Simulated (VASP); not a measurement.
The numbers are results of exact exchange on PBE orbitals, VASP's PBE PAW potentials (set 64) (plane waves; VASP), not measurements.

A VASP calculation is set up with these files.

### POSCAR
```
SiC
1
    0.0000000000     2.1800000000     2.1800000000
    2.1800000000     0.0000000000     2.1800000000
    2.1800000000     2.1800000000     0.0000000000
Si C
1 1
Direct
  0.0000000000   0.0000000000   0.0000000000
  0.2500000000   0.2500000000   0.2500000000
```

INCAR:
```
# general
SYSTEM    =  SiC
PREC      =  Normal
ENCUT     =  500   # plane-wave cut-off (eV)
LREAL     =  .False.   # projection in real space or not
LASPH     =  .True.   # aspherical one-centre terms
ISYM      =  3

# electronic loop
EDIFF     =  1E-8   # SCF stop (eV)
NELM      =  1
ALGO      =  Eigenval

# smearing
ISMEAR    =  0
SIGMA     =  0.01   # width (eV)

# functional
GGA       =  PE   # PBE
AGGAC     =  0.0
ALDAC     =  0.0
LHFCALC   =  .True.
AEXX      =  1.0
PRECFOCK  =  Normal

# output
LWAVE     =  .False.
LCHARG    =  .False.
```

KPOINTS:
```
kpoints
0
G
6 6 6
0 0 0
```

POTCAR, in this order: Si_GW C_GW_new (PBE.64 set). Program: vasp_std. Read from the step before: WAVECAR.

The run wrote:

### OSZICAR
```
       N       E                     dE             d eps       ncg     rms          rms(c)
EIG:   1    -0.250952331266E+02   -0.25095E+02    0.00000E+00     0   0.000E+00
   1 F= -.25095233E+02 E0= -.25095233E+02  d E =-.640214E-34
```

OUTCAR:
```
------------------------ aborting loop because EDIFF is reached ----------------------------------------
  volume of cell :       20.72
      direct lattice vectors                 reciprocal lattice vectors
     0.000000000  2.180000000  2.180000000    -0.229357798  0.229357798  0.229357798
     2.180000000  0.000000000  2.180000000     0.229357798 -0.229357798  0.229357798
     2.180000000  2.180000000  0.000000000     0.229357798  0.229357798 -0.229357798
  FREE ENERGIE OF THE ION-ELECTRON SYSTEM (eV)
  ---------------------------------------------------
  free  energy   TOTEN  =       -25.0952331266 eV

  energy  without entropy=      -25.0952331266  energy(sigma->0) =      -25.09523313

  exchange ACFDT corr.  =         0.00000000  see jH, gK, PRB 81, 115126
```
(Selected blocks of OUTCAR.)

The energy holds exact exchange and no correlation. It comes from a single 6 × 6 × 6 mesh, so its convergence in k-points is not shown.

The compound is SiC in the zinc blende structure. The cell was not relaxed at this level.
